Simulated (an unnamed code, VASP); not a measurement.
# AgBr: VASP beside the unnamed code, part 2 of 3

Aim: how closely do two programs agree when they are given the same cell, functional and k mesh? The cell is generated by rule, not measured, and may not be a known phase. The cell is taken from a series of runs on this material, whose earlier steps may have relaxed, scaled, displaced or heated it; both programs get it as it stands.

VASP 6.6.1 and the unnamed code.

So far: Starting point; VASP: zone-centre phonons, PBE.

## (2) VASP: zone-centre phonons, PBE (continued)

Level of this step: PBE; plane waves and PAW (Ag, Br); invented cell (VASP).

From OUTCAR (step 2):

```text
ion  position               nearest neighbor table
   1  0.000  0.000  0.000-   3 2.93   4 2.93   3 2.93   4 2.93   4 2.93   3 2.93   2 3.18   2 3.18

  LATTYP: Found a hexagonal cell.
 ALAT       =     4.2672530952
 C/A-ratio  =     1.4910417284

 Subroutine GETGRP returns: Found 24 space group operations
 (whereof 12 operations were pure point group operations)

The static configuration has the point symmetry D_3d.
 The point group associated with its full space group is D_6h.

 Found     48 irreducible k-points:

   k-points           NKPTS =     48   k-points in BZ     NKDIM =     48   number of bands    NBANDS=     24

   dimension x,y,z NGX =    32 NGY =   32 NGZ =   48
   dimension x,y,z NGXF=    64 NGYF=   64 NGZF=   96

   ENCUT  =  500.0 eV  36.75 Ry    6.06 a.u.   7.78  7.78 11.60*2*pi/ulx,y,z

   NELECT =      36.0000    total number of electrons

 k-points in reciprocal lattice and weights: Automatic mesh
   0.00000000  0.00000000  0.00000000       0.002
   0.11111111 -0.00000000  0.00000000       0.012
   0.22222222  0.00000000  0.00000000       0.012
   0.33333333  0.00000000  0.00000000       0.012
   0.44444444  0.00000000  0.00000000       0.012
   0.11111111  0.11111111  0.00000000       0.012
   0.22222222  0.11111111  0.00000000       0.025
   0.33333333  0.11111111  0.00000000       0.025
   0.44444444  0.11111111  0.00000000       0.012
[...]
0.33333333  0.22222222  0.50000000       0.025
   0.33333333  0.33333333  0.50000000       0.004

 average (electrostatic) potential at core
       1 -74.3728       2 -74.3728       3 -62.3684       4 -62.3684

 POSITION                                       TOTAL-FORCE (eV/Angst)
 -----------------------------------------------------------------------------------
      0.00000      0.00000      0.00000        -0.000000      0.000000      0.000000
      0.00000      0.00000      3.18133        -0.000000      0.000000      0.000000
     -0.00000      2.46370      1.59066         0.000000      0.000000      0.000000
      2.13363      1.23185      4.77199        -0.000000     -0.000000     -0.000000
 -----------------------------------------------------------------------------------
    total drift:                                0.000000     -0.000000      0.000000

 MACROSCOPIC STATIC DIELECTRIC TENSOR (including local field effects in DFT)
 ------------------------------------------------------
           5.948017    -0.000000     0.000000
          -0.000000     5.948017     0.000000
           0.000000    -0.000000     5.794295
 ------------------------------------------------------

 PIEZOELECTRIC TENSOR (including local field effects)  for field in x, y, z        (C/m^2)
          XX          YY          ZZ          XY          YZ          ZX
  --------------------------------------------------------------------------------
  x     0.00000     0.00000     0.00000     0.00000     0.00000     0.00000
  y     0.00000     0.00000     0.00000     0.00000     0.00000     0.00000
  z     0.00000     0.00000     0.00000     0.00000     0.00000     0.00000

 BORN EFFECTIVE CHARGES (including local field effects) (in |e|, cummulative output)
 ---------------------------------------------------------------------------------
 ion    1
    1     1.55258     0.00000     0.00000
    2     0.00000     1.55258     0.00000
    3    -0.00000     0.00000     1.43988
 ion    2
    1     1.55258     0.00000     0.00000
    2     0.00000     1.55258     0.00000
    3     0.00000     0.00000     1.43988
 ion    3
    1    -1.55258     0.00000     0.00000
    2     0.00000    -1.55258     0.00000
    3    -0.00000     0.00000    -1.43988
 ion    4
    1    -1.55258     0.00000     0.00000
    2     0.00000    -1.55258     0.00000
    3     0.00000     0.00000    -1.43988

 Eigenvectors and eigenvalues of the dynamical matrix
 ----------------------------------------------------

   1 f  =    3.536509 THz    22.220539 2PiTHz  117.965231 cm-1    14.625818 meV
             X         Y         Z           dx          dy          dz
      0.000000  0.000000  0.000000    -0.000000    0.000000   -0.000000
      0.000000  0.000000  3.181326    -0.000000    0.000000   -0.000000
     -0.000000  2.463700  1.590663     0.000000   -0.000000    0.707107
      2.133627  1.231850  4.771989     0.000000   -0.000000   -0.707107

   2 f  =    2.355449 THz    14.799720 2PiTHz   78.569306 cm-1     9.741348 meV
             X         Y         Z           dx          dy          dz
      0.000000  0.000000  0.000000    -0.000000   -0.000000   -0.707107
      0.000000  0.000000  3.181326    -0.000000    0.000000    0.707107
     -0.000000  2.463700  1.590663     0.000000    0.000000    0.000000
      2.133627  1.231850  4.771989     0.000000    0.000000   -0.000000

   3 f  =    2.224726 THz    13.978365 2PiTHz   74.208866 cm-1     9.200723 meV
             X         Y         Z           dx          dy          dz
      0.000000  0.000000  0.000000     0.460407   -0.000000   -0.000000
      0.000000  0.000000  3.181326     0.460407   -0.000000    0.000000
     -0.000000  2.463700  1.590663    -0.536680    0.000000   -0.000000
      2.133627  1.231850  4.771989    -0.536680    0.000000   -0.000000

   4 f  =    2.224726 THz    13.978365 2PiTHz   74.208866 cm-1     9.200723 meV
             X         Y         Z           dx          dy          dz
      0.000000  0.000000  0.000000     0.000000    0.460407   -0.000000
      0.000000  0.000000  3.181326     0.000000    0.460407    0.000000
     -0.000000  2.463700  1.590663    -0.000000   -0.536680    0.000000
      2.133627  1.231850  4.771989    -0.000000   -0.536680    0.000000

   5 f  =    1.683812 THz    10.579702 2PiTHz   56.165921 cm-1     6.963684 meV
             X         Y         Z           dx          dy          dz
      0.000000  0.000000  0.000000    -0.000000    0.000000    0.000000
      0.000000  0.000000  3.181326     0.000000   -0.000000    0.000000
     -0.000000  2.463700  1.590663     0.707107   -0.000000   -0.000000
      2.133627  1.231850  4.771989    -0.707107    0.000000   -0.000000

   6 f  =    1.683812 THz    10.579702 2PiTHz   56.165921 cm-1     6.963684 meV
             X         Y         Z           dx          dy          dz
      0.000000  0.000000  0.000000     0.000000   -0.000000   -0.000000
      0.000000  0.000000  3.181326    -0.000000   -0.000000   -0.000000
     -0.000000  2.463700  1.590663     0.000000    0.707107    0.000000
      2.133627  1.231850  4.771989    -0.000000   -0.707107    0.000000

   7 f  =    1.281193 THz     8.049975 2PiTHz   42.736011 cm-1     5.298588 meV
             X         Y         Z           dx          dy          dz
      0.000000  0.000000  0.000000    -0.707107    0.000004   -0.000000
      0.000000  0.000000  3.181326     0.707107   -0.000004    0.000000
     -0.000000  2.463700  1.590663     0.000000    0.000000    0.000000
      2.133627  1.231850  4.771989     0.000000   -0.000000    0.000000

   8 f  =    1.281193 THz     8.049975 2PiTHz   42.736011 cm-1     5.298588 meV
             X         Y         Z           dx          dy          dz
      0.000000  0.000000  0.000000    -0.000004   -0.707107    0.000000
      0.000000  0.000000  3.181326     0.000004    0.707107   -0.000000
     -0.000000  2.463700  1.590663     0.000000    0.000000    0.000000
      2.133627  1.231850  4.771989    -0.000000    0.000000    0.000000

   9 f  =    1.195293 THz     7.510247 2PiTHz   39.870680 cm-1     4.943332 meV
             X         Y         Z           dx          dy          dz
      0.000000  0.000000  0.000000     0.000000   -0.000000   -0.452772
      0.000000  0.000000  3.181326     0.000000   -0.000000   -0.452772
     -0.000000  2.463700  1.590663     0.000000   -0.000000    0.543137
      2.133627  1.231850  4.771989    -0.000000    0.000000    0.543137

  10 f/i=    0.003575 THz     0.022464 2PiTHz    0.119259 cm-1     0.014786 meV
             X         Y         Z           dx          dy          dz
      0.000000  0.000000  0.000000     0.518249   -0.139442   -0.000000
      0.000000  0.000000  3.181326     0.518249   -0.139442   -0.000000
     -0.000000  2.463700  1.590663     0.444595   -0.119624   -0.000000
      2.133627  1.231850  4.771989     0.444595   -0.119624   -0.000000

  11 f/i=    0.003575 THz     0.022464 2PiTHz    0.119259 cm-1     0.014786 meV
             X         Y         Z           dx          dy          dz
      0.000000  0.000000  0.000000     0.139442    0.518249   -0.000000
      0.000000  0.000000  3.181326     0.139442    0.518249   -0.000000
     -0.000000  2.463700  1.590663     0.119624    0.444595   -0.000000
      2.133627  1.231850  4.771989     0.119624    0.444595   -0.000000

  12 f/i=    0.018825 THz     0.118284 2PiTHz    0.627950 cm-1     0.077856 meV
             X         Y         Z           dx          dy          dz
      0.000000  0.000000  0.000000    -0.000000   -0.000000   -0.543137
      0.000000  0.000000  3.181326    -0.000000   -0.000000   -0.543137
     -0.000000  2.463700  1.590663    -0.000000   -0.000000   -0.452772
      2.133627  1.231850  4.771989    -0.000000   -0.000000   -0.452772

 MACROSCOPIC STATIC DIELECTRIC TENSOR IONIC CONTRIBUTION
 ------------------------------------------------------
           9.357600    -0.000000    -0.000000
          -0.000000     9.357600    -0.000000
          -0.000000    -0.000000    27.993589
 ------------------------------------------------------

 ELASTIC MODULI CONTR FROM IONIC RELAXATION (kBar)
 Direction    XX          YY          ZZ          XY          YZ          ZX
 --------------------------------------------------------------------------------
 XX          -7.7672      7.7672      0.0000      0.0000     -0.0000      0.0000
 YY           7.7672     -7.7672     -0.0000     -0.0000      0.0000      0.0000
 ZZ           0.0000     -0.0000     -0.0000     -0.0000      0.0000      0.0000
 XY           0.0000     -0.0000     -0.0000     -7.7672     -0.0000      0.0000
 YZ          -0.0000      0.0000      0.0000     -0.0000     -0.0000      0.0000
 ZX           0.0000      0.0000      0.0000      0.0000      0.0000      0.0000
 --------------------------------------------------------------------------------

 PIEZOELECTRIC TENSOR IONIC CONTR  for field in x, y, z        (C/m^2)
          XX          YY          ZZ          XY          YZ          ZX
  --------------------------------------------------------------------------------
  x     0.00000    -0.00000    -0.00000    -0.00000    -0.00000     0.00000
  y     0.00000    -0.00000    -0.00000    -0.00000    -0.00000     0.00000
  z     0.00000    -0.00000     0.00000     0.00000    -0.00000     0.00000
```

[end of part 2 of 3]

[Lines on the potential files, build, host, timing and source positions are cut from VASP's logs without a mark.]

[Logs are printed without paths, hosts, clocks, repeated set-up lines and the standing remarks that a program may print on its own settings, such as how far it seeks lower states.]

[Hosts, paths, dates, database ids (printed as entryN), source tags and the programs' standing remarks are cut or masked in the printed files.]

[VASP runs that did not converge can be left out without a line of their own.]
